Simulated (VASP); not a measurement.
Here is the system:

```yaml
crystal:
  lattice:
    - [0.00000, 2.88788, 2.88788]
    - [2.88788, 0.00000, 2.88788]
    - [2.88788, 2.88788, 0.00000]
  atoms:
    - { symbol: Ag, position: [0.00000, 0.00000, 0.00000] }
    - { symbol: Br, position: [0.50000, 0.50000, 0.50000] }
```

All values below come from r2SCAN meta-GGA with spin-orbit coupling, VASP's PBE PAW potentials (set 64) (plane waves; VASP 6.6.1). Numerical set-up: 400 eV cut-off, 7×7×7 Γ-centred mesh, Gaussian smearing of 0.050 eV, potentials Ag Br.

Problem. Give the energies of bands 7 to 20 at the high-symmetry points, in eV from the valence-band maximum.

Solution. 
```tsv
band	Γ	X	U	L	W
7	-2.57	-3.06	-3.87	-4.23	-3.89
8	-2.57	-3.06	-3.87	-4.23	-3.89
9	-2.56	-2.76	-2.72	-2.57	-2.69
10	-2.56	-2.76	-2.72	-2.57	-2.69
11	-2.56	-2.70	-2.55	-2.51	-2.43
12	-2.56	-2.70	-2.55	-2.51	-2.43
13	-2.40	-2.56	-2.13	-2.05	-2.15
14	-2.40	-2.56	-2.13	-2.05	-2.15
15	-1.87	-2.21	-1.91	-0.13	-2.11
16	-1.87	-2.21	-1.91	-0.13	-2.11
17	-1.87	-2.09	-1.22	0.00	-1.46
18	-1.87	-2.09	-1.22	0.00	-1.46
19	1.16	2.10	3.43	4.21	4.17
20	1.16	2.10	3.43	4.21	4.17
```

The gap is indirect, 1.16 eV, from the valence maximum at L to the conduction minimum at Γ.

The compound is AgBr in the rock salt structure. It was relaxed first.
